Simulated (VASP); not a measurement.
# FeIrO (P-6m2) in VASP: reference runs

Reference runs on FeIrO: the cell as given.

All numbers are computed with VASP 6.6.1; they aren't measurements. Logs are shortened: lines on timing, memory, paths and dates and some standing lists are left out, and cuts for length are marked.

### Step 1. Starting point

It takes space group P-6m2 (No. 187, hexagonal). The conventional cell has a = 3.584 Å, b = 3.584 Å, c = 3.078 Å, α = 90.00°, β = 90.00°, γ = 120.00°. Fe (site symmetry -6m2) has 3 Ir at 2.07 Å as nearest neighbours. Around Ir (site symmetry -6m2) lie 3 Fe at 2.07 Å. O (site symmetry -6m2) has 6 Ir at 2.58 Å and 6 Fe at 2.58 Å as nearest neighbours.

The cell was built by a generator and needn't be a form met in nature.

### Step 2. Single point, PBE, collinear spin, ferromagnetic start

Input file INCAR:

```
SYSTEM = FeIrO
  PREC = Accurate
  ENCUT = 520
  EDIFF = 1E-7
  ISMEAR = -1
  SIGMA = 0.05
  LREAL = .FALSE.
  LASPH = .TRUE.
  NELM = 100
  ALGO = Normal
  ISIF = 2
  LWAVE = .FALSE.
  LCHARG = .FALSE.
  ISPIN = 2
  MAGMOM = 3 0.6 0
  LORBIT = 11
  LMAXMIX = 4
  GGA = PE
  NBANDS = 22
```

Input file KPOINTS:

```
Automatic mesh
0
G
  9 9 9
  0 0 0
```

Input file POSCAR:

```
FeIrO
1.0
    3.5837536200      0.0000000000      0.0000000000
   -1.7918768100      3.1036216700      0.0000000000
    0.0000000000      0.0000000000      3.0776525900
Fe Ir O
1 1 1
Direct
    0.0000000000      0.0000000000      0.5000000000
    0.3333333300      0.6666666700      0.5000000000
    0.6666666700      0.3333333300      0.0000000000
```

Potentials or basis: VASP PAW PBE potentials, release 64 (Fe, Ir, O).

The run is started by

```
> cat potpaw_PBE.64/Fe/POTCAR potpaw_PBE.64/Ir/POTCAR potpaw_PBE.64/O/POTCAR > POTCAR
> mpirun -np 1 vasp_std > vasp.out
```

OUTCAR:

```text
SYSTEM = FeIrO
   PREC = Accurate
   ENCUT = 520
   EDIFF = 1E-7
   ISMEAR = -1
   LREAL = .FALSE.
   LASPH = .TRUE.
   NELM = 100
   ISIF = 2
   ISPIN = 2
   LORBIT = 11
   GGA = PE

 ion  position               nearest neighbor table
   1  0.000  0.000  0.500-   2 2.07   2 2.07   2 2.07
   2  0.333  0.667  0.500-   1 2.07   1 2.07   1 2.07   3 2.58   3 2.58   3 2.58   3 2.58   3 2.58
                             3 2.58
   3  0.667  0.333  0.000-   2 2.58   2 2.58   2 2.58   2 2.58   2 2.58   2 2.58

  LATTYP: Found a hexagonal cell.
 ALAT       =     3.5837536200
 C/A-ratio  =     0.8587790670

  Lattice vectors:

 A1 = (   3.5837536200,   0.0000000000,   0.0000000000)
 A2 = (  -1.7918768100,   3.1036216700,   0.0000000000)
 A3 = (   0.0000000000,   0.0000000000,   3.0776525900)

Analysis of symmetry for initial positions (statically):
=====================================================================
 Subroutine PRICEL returns:
 Original cell was already a primitive cell.

 Routine SETGRP: Setting up the symmetry group for a
 hexagonal supercell.

 Subroutine GETGRP returns: Found 12 space group operations
 (whereof 12 operations were pure point group operations)
 out of a pool of 24 trial point group operations.

The static configuration has the point symmetry D_3h.

Analysis of symmetry for dynamics (positions and initial velocities):
=====================================================================
 Subroutine PRICEL returns:
 Original cell was already a primitive cell.

 Routine SETGRP: Setting up the symmetry group for a
 hexagonal supercell.

 Subroutine GETGRP returns: Found 12 space group operations
 (whereof 12 operations were pure point group operations)
 out of a pool of 24 trial point group operations.

The dynamic configuration has the point symmetry D_3h.

Analysis of structural, dynamic, and magnetic symmetry:
=====================================================================
 Subroutine PRICEL returns:
 Original cell was already a primitive cell.

 Routine SETGRP: Setting up the symmetry group for a
 hexagonal supercell.

 Subroutine GETGRP returns: Found 12 space group operations
 (whereof 12 operations were pure point group operations)
 out of a pool of 24 trial point group operations.

The overall configuration has the point symmetry D_3h.

 Subroutine INISYM returns: Found 12 space group operations
 (whereof 12 operations are pure point group operations),
 and found     1 'primitive' translations

----------------------------------------------------------------------------------------

                                     Primitive cell

  volume of cell :      34.2315

  direct lattice vectors                    reciprocal lattice vectors
     3.583753620  0.000000000  0.000000000     0.279037039  0.161102110  0.000000000
    -1.791876810  3.103621670  0.000000000     0.000000000  0.322204220  0.000000000
     0.000000000  0.000000000  3.077652590     0.000000000  0.000000000  0.324922963

  length of vectors
     3.583753620  3.583753615  3.077652590     0.322204220  0.322204220  0.324922963

  position of ions in fractional coordinates (direct lattice)
     0.000000000  0.000000000  0.500000000
     0.333333330  0.666666670  0.500000000
     0.666666670  0.333333330  0.000000000

  ion indices of the primitive-cell ions
   primitive index   ion index
                 1           1
                 2           2
                 3           3

----------------------------------------------------------------------------------------

 KPOINTS: Automatic mesh

Automatic generation of k-mesh.
 Grid dimensions read from file:
 generate k-points for:    9    9    9

 Generating k-lattice:

  Cartesian coordinates                     Fractional coordinates (reciprocal lattice)
     0.031004115  0.017900234  0.000000000     0.111111111 -0.000000000  0.000000000
     0.000000000  0.035800469  0.000000000     0.000000000  0.111111111  0.000000000
     0.000000000  0.000000000  0.036102551     0.000000000  0.000000000  0.111111111

  Length of vectors
     0.035800469  0.035800469  0.036102551

  Shift w.r.t. Gamma in fractional coordinates (k-lattice)
     0.000000000  0.000000000  0.000000000

 Subroutine IBZKPT returns following result:
 ===========================================

 Found     60 irreducible k-points:

 Following reciprocal coordinates:
            Coordinates               Weight
  0.000000  0.000000  0.000000      1.000000
  0.111111 -0.000000  0.000000      6.000000
  0.222222  0.000000  0.000000      6.000000
  0.333333 -0.000000  0.000000      6.000000
  0.444444  0.000000  0.000000      6.000000
  0.111111  0.111111  0.000000      6.000000
[... 16 lines left out ...]
  0.333333  0.222222  0.111111     24.000000
  0.333333  0.333333  0.111111      4.000000
 [... further k-points ...]
   k-points           NKPTS =     60   k-points in BZ     NKDIM =     60   number of bands    NBANDS=     22
   number of dos      NEDOS =    301   number of ions     NIONS =      3
   total plane-waves  NPLWV =  18816
   dimension x,y,z NGX =    28 NGY =   28 NGZ =   24
   dimension x,y,z NGXF=    56 NGYF=   56 NGZF=   48
   ions per type =               1   1   1
   NGX,Y,Z   is equivalent  to a cutoff of  12.99, 12.99, 12.96 a.u.
   NGXF,Y,Z  is equivalent  to a cutoff of  25.98, 25.98, 25.93 a.u.
 SYSTEM =  FeIrO
   PREC   = accura    normal or accurate (medium, high low for compatibility)
   ISTART =      0    job   : 0-new  1-cont  2-samecut
   ICHARG =      2    charge: 1-file 2-atom 10-const
   ISPIN  =      2    spin polarized calculation?
   LNONCOLLINEAR =      F non collinear calculations
   LSORBIT =      F    spin-orbit coupling
   LASPH  =      T    aspherical Exc in radial PAW
   ENCUT  =  520.0 eV  38.22 Ry    6.18 a.u.   6.66  6.66  5.72*2*pi/ulx,y,z
   NELM   =    100;   NELMIN=  2; NELMDL= -5     # of ELM steps
   EDIFF  = 0.1E-06   stopping-criterion for ELM
   LREAL  =      F    real-space projection
   EDIFFG = 0.1E-05   stopping-criterion for IOM
   NSW    =      0    number of steps for IOM
   IBRION =     -1    ionic relax: 0-MD 1-quasi-New 2-CG
   NFREE  =      0    steps in history (QN), initial steepest desc. (CG)
   ISIF   =      2    stress and relaxation
   ISYM   =      2    0-nonsym 1-usesym 2-fastsym
   POTIM  = 0.5000    time-step for ionic-motion
   TEBEG  =    0.0;   TEEND  =   0.0 temperature during run
   PSTRESS=    0.0 pullay stress
   NELECT =      23.0000    total number of electrons
   NUPDOWN=      -1.0000    fix difference up-down
   EMIN   =  10.00;   EMAX   =-10.00  energy-range for DOS
   EFERMI =   0.00;   METHOD = LEGACY
   ISMEAR =    -1;   SIGMA  =   0.05  broadening in eV -4-tet -1-fermi 0-gaus
   EFERMI_NEDOS =   21; number of points for ismear=-14 and -15
   IALGO  =     38    algorithm
   IMIX   =      4    mixing-type and parameters
     AMIX     =   0.40;   BMIX     =  1.00
     AMIX_MAG =   1.60;   BMIX_MAG =  1.00
  volume/ion in A,a.u.               =      11.41        77.00
  Fermi-wavevector in a.u.,A,eV,Ry     =   1.433866  2.709614 27.973198  2.055972
  Thomas-Fermi vector in A             =   2.553337
   LORBIT       =     11    0 simple, 1 ext, 2 COOP (PROOUT), +10 PAW based schemes
   GGA     = PE    functional components
   LHFCALC =     F    Hartree Fock is set to
   AEXX    =    0.0000 exact exchange contribution
   IVDW    =     0    specifies the selected vdW correction
   LEPSILON=     F    determine dielectric tensor
   LRPA    =     F    only Hartree local field effects (RPA)
 spin polarized calculation
  energy-cutoff  :      520.00
  volume of cell :       34.23
 maximum number of plane-waves:       937
 NGX is ok and might be reduce to    28
   NGX = 13   NGY = 13   NGZ = 11

 number of electron      23.0000003 magnetization       0.5583043

 Free energy of the ion-electron system (eV)
  ---------------------------------------------------
  ext. energy  EPLUGINS =         0.00000000
  ---------------------------------------------------
  free energy    TOTEN  =       -17.38889143 eV

  energy without entropy =      -17.36157553  energy(sigma->0) =      -17.37523348

 E-fermi :   7.0551     XC(G=0): -12.8777

 val. band max:        7.0509629899   @ k =   0.3333  -0.0000   0.3333
 cond. band min:       7.0588050933   @ k =   0.4444   0.0000   0.4444
 fundamental gap:      0.0078421033
 Fermi energy:         7.0550958031

 spin component 1

 k-point     1 :       0.0000    0.0000    0.0000
  band No.  band energies     occupation
      1     -11.5661      1.00000
      2       1.2958      1.00000
      3       1.6183      1.00000
      4       1.6183      1.00000
      5       2.6799      1.00000
      6       3.7894      1.00000
[... 14 lines left out ...]
     21      26.0570      0.00000
     22      26.0570      0.00000

 k-point     2 :       0.1111   -0.0000    0.0000
  band No.  band energies     occupation
      1     -11.5188      1.00000
      2       0.8600      1.00000
      3       1.5953      1.00000
      4       1.6199      1.00000
      5       3.0410      1.00000
      6       3.5697      1.00000
[... 14 lines left out ...]
     21      25.6871      0.00000
     22      25.7327      0.00000

 k-point     3 :       0.2222    0.0000    0.0000
  band No.  band energies     occupation
      1     -11.4002      1.00000
      2       0.1928      1.00000
      3       1.6159      1.00000
      4       1.8643      1.00000
      5       2.7440      1.00000
      6       3.0612      1.00000
[... 14 lines left out ...]
     21      25.0277      0.00000
     22      25.8670      0.00000
[... 476 lines left out ...]
 k-point    23 :       0.3333    0.2222    0.1111
  band No.  band energies     occupation
      1     -11.1295      1.00000
      2       0.2510      1.00000
      3       0.6853      1.00000
      4       1.6947      1.00000
      5       2.1401      1.00000
      6       2.5122      1.00000
[... 14 lines left out ...]
     21      24.9879      0.00000
     22      26.7546      0.00000

 k-point    24 :       0.3333    0.3333    0.1111
  band No.  band energies     occupation
      1     -11.1136      1.00000
      2       0.4790      1.00000
      3       0.6935      1.00000
      4       1.2411      1.00000
      5       1.9331      1.00000
      6       2.7630      1.00000
[... 14 lines left out ...]
     21      24.7512      0.00000
     22      26.5184      0.00000

 [... further k-points ...]

 spin component 2

 k-point     1 :       0.0000    0.0000    0.0000
  band No.  band energies     occupation
      1     -11.5090      1.00000
      2       1.4655      1.00000
      3       1.6793      1.00000
      4       1.6793      1.00000
      5       2.7579      1.00000
      6       3.9138      1.00000
[... 14 lines left out ...]
     21      26.1624      0.00000
     22      26.1624      0.00000

 k-point     2 :       0.1111   -0.0000    0.0000
  band No.  band energies     occupation
      1     -11.4616      1.00000
      2       0.9457      1.00000
      3       1.6890      1.00000
      4       1.7530      1.00000
      5       3.1231      1.00000
      6       3.6332      1.00000
[... 14 lines left out ...]
     21      25.7858      0.00000
     22      25.8233      0.00000

 k-point     3 :       0.2222    0.0000    0.0000
  band No.  band energies     occupation
      1     -11.3426      1.00000
      2       0.2692      1.00000
      3       1.7074      1.00000
      4       2.0278      1.00000
      5       2.8741      1.00000
      6       3.1165      1.00000
[... 14 lines left out ...]
     21      25.1104      0.00000
     22      25.9394      0.00000
[... 476 lines left out ...]
 k-point    23 :       0.3333    0.2222    0.1111
  band No.  band energies     occupation
      1     -11.0709      1.00000
      2       0.3253      1.00000
      3       0.7978      1.00000
      4       1.7700      1.00000
      5       2.2398      1.00000
      6       2.6727      1.00000
[... 14 lines left out ...]
     21      25.0983      0.00000
     22      26.9108      0.00000

 k-point    24 :       0.3333    0.3333    0.1111
  band No.  band energies     occupation
      1     -11.0549      1.00000
      2       0.6190      1.00000
      3       0.7325      1.00000
      4       1.3214      1.00000
      5       2.0352      1.00000
      6       2.9258      1.00000
[... 14 lines left out ...]
     21      24.8608      0.00000
     22      26.7158      0.00000

 [... further k-points ...]

------------------------ aborting loop because EDIFF is reached ----------------------------------------

  FORCE on cell =-STRESS in cart. coord.  units (eV):
  Direction    XX          YY          ZZ          XY          YZ          ZX
  --------------------------------------------------------------------------------------
  -------------------------------------------------------------------------------------
  Total       13.9448739     13.9448739     -2.1321381      0.0000000     -0.0000000      0.0000000
  in kB      652.6775280    652.6775256    -99.7928435      0.0000000     -0.0000000      0.0000000
  external PRESSURE =     401.8540700 kB  Pullay stress =       0.0000000 kB

 VOLUME and BASIS-vectors are now :
 -----------------------------------------------------------------------------
  energy-cutoff  :      520.00
  volume of cell :       34.23
      direct lattice vectors                 reciprocal lattice vectors
     3.583753620  0.000000000  0.000000000     0.279037039  0.161102110  0.000000000
    -1.791876810  3.103621670  0.000000000     0.000000000  0.322204220  0.000000000
     0.000000000  0.000000000  3.077652590     0.000000000  0.000000000  0.324922963

 POSITION                                       TOTAL-FORCE (eV/Angst)
 -----------------------------------------------------------------------------------
      0.00000      0.00000      1.53883        -0.000000      0.000000      0.000000
     -0.00000      2.06908      1.53883        -0.000000     -0.000000      0.000000
      1.79188      1.03454      0.00000         0.000000     -0.000000      0.000000
 -----------------------------------------------------------------------------------
    total drift:                               -0.000020      0.000012      0.000000

  FREE ENERGIE OF THE ION-ELECTRON SYSTEM (eV)
  ---------------------------------------------------
  free  energy   TOTEN  =       -17.3888914311 eV

  energy  without entropy=      -17.3615755269  energy(sigma->0) =      -17.37523348

 total charge

# of ion       s       p       d       tot
------------------------------------------
    1        0.544   0.578   6.704   7.825
    2        0.733   0.511   7.289   8.532
    3        1.630   3.179   0.000   4.809
--------------------------------------------------
tot          2.906   4.268  13.992  21.167

 magnetization (x)

# of ion       s       p       d       tot
------------------------------------------
    1        0.016   0.009   0.445   0.470
    2       -0.006   0.004   0.024   0.023
    3        0.001   0.032   0.000   0.033
--------------------------------------------------
tot          0.010   0.045   0.470   0.525
```

Wall time 75 s (1 thread of Intel Xeon Platinum 8375C at 2.90GHz (Ice Lake), shared host); peak memory 0.22 GiB.

What came out:

```
Free energy                                           : -17.3889 eV
Pressure                                              : 40.2 GPa
Band gap on the k mesh                                : none (metal or under the smearing width)
Net moment                                            : 0.56 μB per cell
Site moments                                          : Fe +0.47; Ir +0.02; O +0.03 μB
Valence electrons inside the program's atomic spheres : Fe 7.83; Ir 8.53; O 4.81
```

Levels at points of the mesh, in eV from the Fermi level:
Spin up:
```tsv
k point	band 8	band 9	band 10	band 11	band 12	band 13	band 14	band 15	band 16	band 17
(0.00, 0.00, 0.00)	-3.02	-2.73	-2.73	-1.00	-0.56	-0.56	0.14	0.14	9.39	9.39
```
Spin down:
| k point | band 9 | band 10 | band 11 | band 12 | band 13 | band 14 |
| --- | --- | --- | --- | --- | --- | --- |
| (0.00, 0.00, 0.00) | -2.49 | -2.49 | -0.42 | -0.37 | -0.37 | 0.35 |

Caveat: the pressure on the cell as given is tens of GPa; a cell with one magnetic atom can't hold antiferromagnetic order, which such compounds often take; semilocal functionals often make such compounds metallic where correlation or magnetic order opens a gap, which also shifts bond lengths.
